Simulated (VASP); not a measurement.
# ZrTaO4: relaxation of cell and atoms with PBE

Crystal: ZrTaO4.

```
Zr Ta O
1.0
     0.00000    3.16613    3.16613
     3.16613    0.00000    3.16613
     3.16613    3.16613    0.00000
Zr Ta O
1 1 4
Direct
  0.25000 0.25000 0.25000
  0.50000 0.50000 0.50000
  0.87387 0.87387 0.87387
  0.87387 0.87387 0.37840
  0.87387 0.37840 0.87387
  0.37840 0.87387 0.87387
```

The cell was built by a generator and needn't be a form met in nature.

| Property | Result |
| --- | --- |
| Program | VASP 6.6.1 |
| Task | relaxation of cell and atoms |
| Functional | PBE |
| Potentials or basis | VASP PAW PBE potentials, release 64 (Zr_sv, Ta_pv, O) |
| Cutoff | 520 eV |
| k mesh | 4 × 4 × 4 |
| Occupations | gaussian, width 0.15 eV |
| Spin | no spin polarisation |
| Further INCAR settings | PREC = Normal; ALGO = Fast; EDIFF = 0.0001; IBRION = 2; EDIFFG = -0.08; NSW = 24; ISIF = 3 |

- Relaxed volume: 10.69 Å³/atom
- Relaxed cell: a = 4.493 Å, b = 4.493 Å, c = 4.493 Å, α = 60.00°, β = 60.00°, γ = 60.00°
- Space group after relaxing (to 0.05 Å): F-43m (No. 216)
- Energy gained by relaxing: 0.9 meV/atom
- Ionic steps: 3
- Pressure after relaxing: -0.3 GPa
- Largest force after relaxing: 0.063 eV/Å
- Band gap on the k mesh: none (metal or under the smearing width)

Forces in eV/Å, atoms in the order of the input:
```
Zr   0.000  0.000  0.000
Ta   0.000  0.000  0.000
O    0.037  0.037  0.037
O   -0.037 -0.037  0.037
O   -0.037  0.037 -0.037
O    0.037 -0.037 -0.037
```

The path:
| step | energy change (eV) | largest force (eV/Å) | pressure (GPa) | volume (Å³) |
| --- | --- | --- | --- | --- |
| 1 | 0.0000 | 0.2023 | 1.99 | 63.48 |
| 2 | -0.0021 | 0.0590 | -1.71 | 64.69 |
| 3 | -0.0056 | 0.0632 | -0.27 | 64.13 |

Final structure:
```cif
data_structure
_symmetry_space_group_name_H-M 'P 1'
_symmetry_Int_Tables_number 1
_cell_length_a 4.4928
_cell_length_b 4.4928
_cell_length_c 4.4928
_cell_angle_alpha 60.000
_cell_angle_beta 60.000
_cell_angle_gamma 60.000
_cell_volume 64.13
loop_
_atom_site_label
_atom_site_type_symbol
_atom_site_fract_x
_atom_site_fract_y
_atom_site_fract_z
_atom_site_occupancy
Zr1 Zr 0.25000 0.25000 0.25000 1
Ta1 Ta 0.50000 0.50000 0.50000 1
O1 O 0.87435 0.87435 0.87435 1
O2 O 0.87435 0.87435 0.37696 1
O3 O 0.87435 0.37696 0.87435 1
O4 O 0.37696 0.87435 0.87435 1
```

Levels at points of the mesh, in eV from the Fermi level:
```tsv
k point	band 20	band 21	band 22	band 23	band 24	band 25	band 26	band 27
(0.00, 0.00, 0.00)	-0.86	-0.29	-0.29	-0.29	-0.23	0.54	0.54	0.54
(0.50, 0.00, 0.00)	-2.41	-1.15	-0.81	0.15	0.15	0.86	0.86	1.45
(0.50, 0.50, 0.00)	-3.00	-3.00	-0.76	-0.76	0.18	0.18	0.47	0.56
```

It took 24 s on 1 thread of Intel(R) Xeon(R) Platinum 8488C (Sapphire Rapids), with other jobs on the host, peak memory 0.17 GiB.

Caveat: the k mesh is coarse (spacing up to 0.43 Å⁻¹), so the values aren't converged; an odd number of electrons without spin polarisation forces a metal; a magnetic or distorted state may lie lower; the relaxation stopped at a loose force limit of 0.08 eV/Å, so its end isn't a converged minimum. Spin-orbit coupling is left out, which matters for the levels of Ta.
